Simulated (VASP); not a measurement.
**Al2Pd2PtSe3 (a cell with a defect): single point with PBE**

Al2Pd2PtSe3 (a cell with a defect):

```xyz
8
Lattice="-0.1014 5.6607 0.0253 5.7398 -0.1014 -0.1650 2.9796 2.7550 -5.3057" Properties=species:S:1:pos:R:3 pbc="T T T"
Se    4.3389    4.1388   -3.9816
Se    1.3037    4.0794   -1.1461
Se    4.4092    1.4069   -1.3366
Pt    7.2114    6.9697   -4.0596
Pd    2.8817    8.3360   -5.3351
Pd    2.6291    5.5146   -2.4361
Al    5.8818    5.3151   -5.2667
Al    5.7522    2.6179   -2.8291
```

The cell was built by a generator and needn't be a form met in nature.

| Quantity | Value |
| --- | --- |
| Program | VASP 6.6.1 |
| Task | single point |
| Functional | PBE |
| Potentials or basis | VASP PAW PBE potentials, release 64 (Se, Pt, Pd, Al) |
| Cutoff | 520 eV |
| k mesh | 3 × 3 × 3 |
| Occupations | fermi-dirac, width 0.1 eV |
| Spin | no spin polarisation |

```yaml
Pressure: 9.3 GPa
Largest_force: 2.190 eV/Å
Band_gap_on_the_k_mesh: none (metal or under the smearing width)
```

Forces on the atoms (eV/Å):
```
Se  -0.281  0.216  0.866
Se   0.351 -1.647  0.031
Se  -1.375 -0.198 -0.481
Pt  -2.119 -0.440  0.336
Pd   0.964  0.900 -0.929
Pd   1.614 -0.306  0.475
Al   0.115  1.591  0.286
Al   0.731 -0.117 -0.584
```

Stress tensor (GPa, compression positive):
```
 9.05  0.97 -1.54
 0.97 10.42 -4.27
-1.54 -4.27  8.51
```

Levels at points of the mesh, in eV from the Fermi level:
```csv
k point,band 24,band 25,band 26,band 27,band 28,band 29,band 30,band 31
"(0.00, 0.00, 0.00)",-0.98,-0.82,-0.53,-0.49,-0.35,2.19,2.33,2.66
```

Run time: 71 s on 1 thread of AMD EPYC 9R45 (Zen 5), on a shared host, peak memory 0.32 GiB.

Caveat: the k mesh is coarse (spacing up to 0.43 Å⁻¹), so the values aren't converged. Spin-orbit coupling is left out, which matters for the levels of Pt.
